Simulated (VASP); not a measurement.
# TlNiF4 (P4/mmm) in VASP: single point with PBE

Aim: the single point of TlNiF4 with PBE.

All numbers are computed with VASP 6.6.1; they aren't measurements. Logs are shortened: lines on timing, memory, paths and dates and some standing lists are left out, and cuts for length are marked.

## Step 1: The crystal as given

Symmetry: P4/mmm, No. 123, tetragonal system. The conventional cell has a = 3.590 Å, b = 3.590 Å, c = 6.310 Å, α = 90.00°, β = 90.00°, γ = 90.00°. Around Tl (site symmetry 4/mmm) lie 8 F at 2.91 Å. Ni (site symmetry 4/mmm) is surrounded by 6 F at 1.73 to 1.80 Å. F (site symmetry mmm) is surrounded by 2 Ni at 1.80 Å. F (site symmetry 4mm) has 1 Ni at 1.73 Å as nearest neighbours.

The cell was built by a generator and needn't be a form met in nature.

## Step 2: Single point, PBE

File INCAR:

```
SYSTEM = TlNiF4
ALGO = Fast ; EDIFF = 1E-6
ENCUT = 520 ; GGA = PE
ISIF = 2 ; ISMEAR = -1
LASPH = .True. ; LCHARG = .False.
LREAL = .False. ; LWAVE = .False.
NBANDS = 34 ; NELM = 100
PREC = Accurate ; SIGMA = 0.1
```

File KPOINTS:

```
k-points
0
Gamma
  9 9 6
  0 0 0
```

File POSCAR:

```
TlNiF4
1.0
    3.5903086600      0.0000000000      0.0000000000
    0.0000000000      3.5903086600      0.0000000000
    0.0000000000      0.0000000000      6.3101947800
Tl Ni F
1 1 4
Direct
    0.5000000000      0.5000000000      0.5000000000
    0.0000000000      0.0000000000      0.0000000000
    0.5000000000      0.0000000000      0.0000000000
    0.0000000000      0.5000000000      0.0000000000
    0.0000000000      0.0000000000      0.2737000000
    0.0000000000      0.0000000000      0.7263000000
```

Potentials or basis: VASP PAW PBE potentials, release 64 (Tl_d, Ni, F).

Command:

```
cat potpaw_PBE.64/Tl_d/POTCAR potpaw_PBE.64/Ni/POTCAR potpaw_PBE.64/F/POTCAR > POTCAR
mpirun -np 1 vasp_std > vasp.out
```

OUTCAR:

```text
SYSTEM = TlNiF4
   EDIFF = 1E-6
   ENCUT = 520
   GGA = PE
   ISIF = 2
   ISMEAR = -1
   LASPH = .True.
   LREAL = .False.
   NELM = 100
   PREC = Accurate

 ion  position               nearest neighbor table
   1  0.500  0.500  0.500-   5 2.91   6 2.91   5 2.91   6 2.91   5 2.91   6 2.91   5 2.91   6 2.91

   2  0.000  0.000  0.000-   5 1.73   6 1.73   3 1.80   4 1.80   4 1.80   3 1.80
   3  0.500  0.000  0.000-   2 1.80   2 1.80
   4  0.000  0.500  0.000-   2 1.80   2 1.80
   5  0.000  0.000  0.274-   2 1.73   1 2.91   1 2.91   1 2.91   1 2.91
   6  0.000  0.000  0.726-   2 1.73   1 2.91   1 2.91   1 2.91   1 2.91

  LATTYP: Found a simple tetragonal cell.
 ALAT       =     3.5903086600
 C/A-ratio  =     1.7575633121

  Lattice vectors:

 A1 = (   3.5903086600,   0.0000000000,   0.0000000000)
 A2 = (   0.0000000000,   3.5903086600,   0.0000000000)
 A3 = (   0.0000000000,   0.0000000000,   6.3101947800)

Analysis of symmetry for initial positions (statically):
=====================================================================
 Subroutine PRICEL returns:
 Original cell was already a primitive cell.

 Routine SETGRP: Setting up the symmetry group for a
 simple tetragonal supercell.

 Subroutine GETGRP returns: Found 16 space group operations
 (whereof 16 operations were pure point group operations)
 out of a pool of 16 trial point group operations.

The static configuration has the point symmetry D_4h.

Analysis of symmetry for dynamics (positions and initial velocities):
=====================================================================
 Subroutine PRICEL returns:
 Original cell was already a primitive cell.

 Routine SETGRP: Setting up the symmetry group for a
 simple tetragonal supercell.

 Subroutine GETGRP returns: Found 16 space group operations
 (whereof 16 operations were pure point group operations)
 out of a pool of 16 trial point group operations.

The dynamic configuration has the point symmetry D_4h.

 Subroutine INISYM returns: Found 16 space group operations
 (whereof 16 operations are pure point group operations),
 and found     1 'primitive' translations

----------------------------------------------------------------------------------------

                                     Primitive cell

  volume of cell :      81.3404

  direct lattice vectors                    reciprocal lattice vectors
     3.590308660  0.000000000  0.000000000     0.278527585  0.000000000  0.000000000
     0.000000000  3.590308660  0.000000000     0.000000000  0.278527585  0.000000000
     0.000000000  0.000000000  6.310194780     0.000000000  0.000000000  0.158473714

  length of vectors
     3.590308660  3.590308660  6.310194780     0.278527585  0.278527585  0.158473714

  position of ions in fractional coordinates (direct lattice)
     0.500000000  0.500000000  0.500000000
     0.000000000  0.000000000  0.000000000
     0.500000000  0.000000000  0.000000000
     0.000000000  0.500000000  0.000000000
     0.000000000  0.000000000  0.273700000
     0.000000000  0.000000000  0.726300000

  ion indices of the primitive-cell ions
   primitive index   ion index
                 1           1
                 2           2
                 3           3
                 4           4
                 5           5
                 6           6

----------------------------------------------------------------------------------------

 KPOINTS: k-points

Automatic generation of k-mesh.
 Grid dimensions read from file:
 generate k-points for:    9    9    6

 Generating k-lattice:

  Cartesian coordinates                     Fractional coordinates (reciprocal lattice)
     0.030947509  0.000000000  0.000000000     0.111111111  0.000000000  0.000000000
     0.000000000  0.030947509  0.000000000     0.000000000  0.111111111  0.000000000
     0.000000000  0.000000000  0.026412286     0.000000000  0.000000000  0.166666667

  Length of vectors
     0.030947509  0.030947509  0.026412286

  Shift w.r.t. Gamma in fractional coordinates (k-lattice)
     0.000000000  0.000000000  0.000000000

 Subroutine IBZKPT returns following result:
 ===========================================

 Found     60 irreducible k-points:

 Following reciprocal coordinates:
            Coordinates               Weight
  0.000000  0.000000  0.000000      1.000000
  0.111111  0.000000  0.000000      4.000000
  0.222222  0.000000  0.000000      4.000000
  0.333333  0.000000  0.000000      4.000000
  0.444444  0.000000  0.000000      4.000000
  0.111111  0.111111  0.000000      4.000000
[... 16 lines left out ...]
  0.333333  0.111111  0.166667     16.000000
  0.444444  0.111111  0.166667     16.000000
 [... further k-points ...]
   k-points           NKPTS =     60   k-points in BZ     NKDIM =     60   number of bands    NBANDS=     34
   number of dos      NEDOS =    301   number of ions     NIONS =      6
   total plane-waves  NPLWV =  37632
   dimension x,y,z NGX =    28 NGY =   28 NGZ =   48
   dimension x,y,z NGXF=    56 NGYF=   56 NGZF=   96
   ions per type =               1   1   4
   NGX,Y,Z   is equivalent  to a cutoff of  12.97, 12.97, 12.65 a.u.
   NGXF,Y,Z  is equivalent  to a cutoff of  25.93, 25.93, 25.29 a.u.
 SYSTEM =  TlNiF4
   PREC   = accura    normal or accurate (medium, high low for compatibility)
   ISTART =      0    job   : 0-new  1-cont  2-samecut
   ICHARG =      2    charge: 1-file 2-atom 10-const
   ISPIN  =      1    spin polarized calculation?
   LNONCOLLINEAR =      F non collinear calculations
   LSORBIT =      F    spin-orbit coupling
   LASPH  =      T    aspherical Exc in radial PAW
   ENCUT  =  520.0 eV  38.22 Ry    6.18 a.u.   6.68  6.68 11.73*2*pi/ulx,y,z
   NELM   =    100;   NELMIN=  2; NELMDL= -5     # of ELM steps
   EDIFF  = 0.1E-05   stopping-criterion for ELM
   LREAL  =      F    real-space projection
   EDIFFG = 0.1E-04   stopping-criterion for IOM
   NSW    =      0    number of steps for IOM
   IBRION =     -1    ionic relax: 0-MD 1-quasi-New 2-CG
   NFREE  =      0    steps in history (QN), initial steepest desc. (CG)
   ISIF   =      2    stress and relaxation
   ISYM   =      2    0-nonsym 1-usesym 2-fastsym
   POTIM  = 0.5000    time-step for ionic-motion
   TEBEG  =    0.0;   TEEND  =   0.0 temperature during run
   PSTRESS=    0.0 pullay stress
   NELECT =      51.0000    total number of electrons
   NUPDOWN=      -1.0000    fix difference up-down
   EMIN   =  10.00;   EMAX   =-10.00  energy-range for DOS
   EFERMI =   0.00;   METHOD = LEGACY
   ISMEAR =    -1;   SIGMA  =   0.10  broadening in eV -4-tet -1-fermi 0-gaus
   EFERMI_NEDOS =   21; number of points for ismear=-14 and -15
   IALGO  =     68    algorithm
   IMIX   =      4    mixing-type and parameters
     AMIX     =   0.40;   BMIX     =  1.00
     AMIX_MAG =   1.60;   BMIX_MAG =  1.00
  volume/ion in A,a.u.               =      13.56        91.49
  Fermi-wavevector in a.u.,A,eV,Ry     =   1.401187  2.647860 26.712660  1.963325
  Thomas-Fermi vector in A             =   2.524073
   LORBIT       =      0    0 simple, 1 ext, 2 COOP (PROOUT), +10 PAW based schemes
   GGA     = PE    functional components
   LHFCALC =     F    Hartree Fock is set to
   AEXX    =    0.0000 exact exchange contribution
   IVDW    =     0    specifies the selected vdW correction
   LEPSILON=     F    determine dielectric tensor
   LRPA    =     F    only Hartree local field effects (RPA)
 non-spin polarized calculation
 RMM-DIIS sequential band-by-band and
  energy-cutoff  :      520.00
  volume of cell :       81.34
 maximum number of plane-waves:      2219
 NGX is ok and might be reduce to    28
   NGX = 13   NGY = 13   NGZ = 23

 number of electron      51.0000037 magnetization

 Free energy of the ion-electron system (eV)
  ---------------------------------------------------
  ext. energy  EPLUGINS =         0.00000000
  ---------------------------------------------------
  free energy    TOTEN  =       -24.41366108 eV

  energy without entropy =      -24.38015468  energy(sigma->0) =      -24.39690788

 E-fermi :   2.7034     XC(G=0): -10.0289

 val. band max:        2.6536816783   @ k =   0.4444   0.1111   0.5000
 cond. band min:       2.8616459728   @ k =   0.0000   0.0000   0.0000
 fundamental gap:      0.2079642946
 Fermi energy:         2.7033843052

 k-point     1 :       0.0000    0.0000    0.0000
  band No.  band energies     occupation
      1     -21.2050      2.00000
      2     -20.1045      2.00000
      3     -19.9326      2.00000
      4     -19.8830      2.00000
      5      -7.4621      2.00000
      6      -7.3012      2.00000
[... 26 lines left out ...]
     33      15.4343      0.00000
     34      16.9864      0.00000

 k-point     2 :       0.1111    0.0000    0.0000
  band No.  band energies     occupation
      1     -21.1636      2.00000
      2     -20.1150      2.00000
      3     -19.9334      2.00000
      4     -19.8799      2.00000
      5      -7.4384      2.00000
      6      -7.2808      2.00000
[... 26 lines left out ...]
     33      15.9209      0.00000
     34      16.8023      0.00000

 k-point     3 :       0.2222    0.0000    0.0000
  band No.  band energies     occupation
      1     -21.0506      2.00000
      2     -20.1500      2.00000
      3     -19.9343      2.00000
      4     -19.8722      2.00000
      5      -7.3970      2.00000
      6      -7.2122      2.00000
[... 26 lines left out ...]
     33      16.0009      0.00000
     34      16.7157      0.00000
[... 704 lines left out ...]
 k-point    23 :       0.3333    0.1111    0.1667
  band No.  band energies     occupation
      1     -20.8555      2.00000
      2     -20.2106      2.00000
      3     -19.9424      2.00000
      4     -19.8633      2.00000
      5      -7.3268      2.00000
      6      -7.1763      2.00000
[... 26 lines left out ...]
     33      16.5640      0.00000
     34      16.8262      0.00000

 k-point    24 :       0.4444    0.1111    0.1667
  band No.  band energies     occupation
      1     -20.7308      2.00000
      2     -20.2744      2.00000
      3     -19.9411      2.00000
      4     -19.8595      2.00000
      5      -7.3139      2.00000
      6      -7.2037      2.00000
[... 26 lines left out ...]
     33      15.8999      0.00000
     34      16.9053      0.00000

 [... further k-points ...]

------------------------ aborting loop because EDIFF is reached ----------------------------------------

  FORCE on cell =-STRESS in cart. coord.  units (eV):
  Direction    XX          YY          ZZ          XY          YZ          ZX
  --------------------------------------------------------------------------------------
  -------------------------------------------------------------------------------------
  Total        8.3055892      8.3055892      8.6721796      0.0000000      0.0000000     -0.0000000
  in kB      163.5967582    163.5967582    170.8175565      0.0000000      0.0000000     -0.0000000
  external PRESSURE =     166.0036910 kB  Pullay stress =       0.0000000 kB

 VOLUME and BASIS-vectors are now :
 -----------------------------------------------------------------------------
  energy-cutoff  :      520.00
  volume of cell :       81.34
      direct lattice vectors                 reciprocal lattice vectors
     3.590308660  0.000000000  0.000000000     0.278527585  0.000000000  0.000000000
     0.000000000  3.590308660  0.000000000     0.000000000  0.278527585  0.000000000
     0.000000000  0.000000000  6.310194780     0.000000000  0.000000000  0.158473714

 POSITION                                       TOTAL-FORCE (eV/Angst)
 -----------------------------------------------------------------------------------
      1.79515      1.79515      3.15510         0.000000      0.000000      0.000000
      0.00000      0.00000      0.00000         0.000000      0.000000      0.000000
      1.79515      0.00000      0.00000         0.000000      0.000000      0.000000
      0.00000      1.79515      0.00000         0.000000      0.000000      0.000000
      0.00000      0.00000      1.72710         0.000000     -0.000000      2.491362
      0.00000      0.00000      4.58309        -0.000000     -0.000000     -2.491362
 -----------------------------------------------------------------------------------
    total drift:                                0.000000      0.000000     -0.000000

  FREE ENERGIE OF THE ION-ELECTRON SYSTEM (eV)
  ---------------------------------------------------
  free  energy   TOTEN  =       -24.4136610799 eV

  energy  without entropy=      -24.3801546775  energy(sigma->0) =      -24.39690788
```

Run time: 2.2 min. Hardware: 1 thread of AMD EPYC 7R13 (Zen 3), shared host; peak memory 0.26 GiB.

What came out:

| Quantity | Value |
| --- | --- |
| Free energy | -24.4137 eV |
| Pressure | 16.6 GPa |
| Largest force | 2.491 eV/Å |
| Band gap on the k mesh | none (metal or under the smearing width) |

Forces on the atoms (eV/Å):
```
Tl   0.000  0.000  0.000
Ni   0.000  0.000  0.000
F    0.000  0.000  0.000
F    0.000  0.000  0.000
F    0.000  0.000  2.491
F    0.000  0.000 -2.491
```

Stress tensor (GPa, compression positive):
```
16.36  0.00  0.00
 0.00 16.36  0.00
 0.00  0.00 17.08
```

Levels at points of the mesh, in eV from the Fermi level:
| k point | band 22 | band 23 | band 24 | band 25 | band 26 | band 27 | band 28 | band 29 | band 30 | band 31 |
| --- | --- | --- | --- | --- | --- | --- | --- | --- | --- | --- |
| (0.00, 0.00, 0.00) | -3.19 | -2.08 | -1.18 | -1.18 | -1.18 | 0.16 | 4.23 | 8.47 | 8.69 | 8.69 |
| (0.00, 0.00, 0.50) | -2.38 | -2.08 | -1.30 | -1.30 | -1.18 | 0.25 | 3.33 | 8.69 | 8.69 | 10.79 |

Caveat: so large a pressure means that the cell lies far from this level's equilibrium, or that cutoff or potentials fall short; an odd number of electrons without spin polarisation forces a metal; a magnetic or distorted state may lie lower; the run has no spin polarisation; semilocal functionals often make such compounds metallic where correlation or magnetic order opens a gap, which also shifts bond lengths. The run has no spin-orbit coupling, so splittings on Tl are missing.
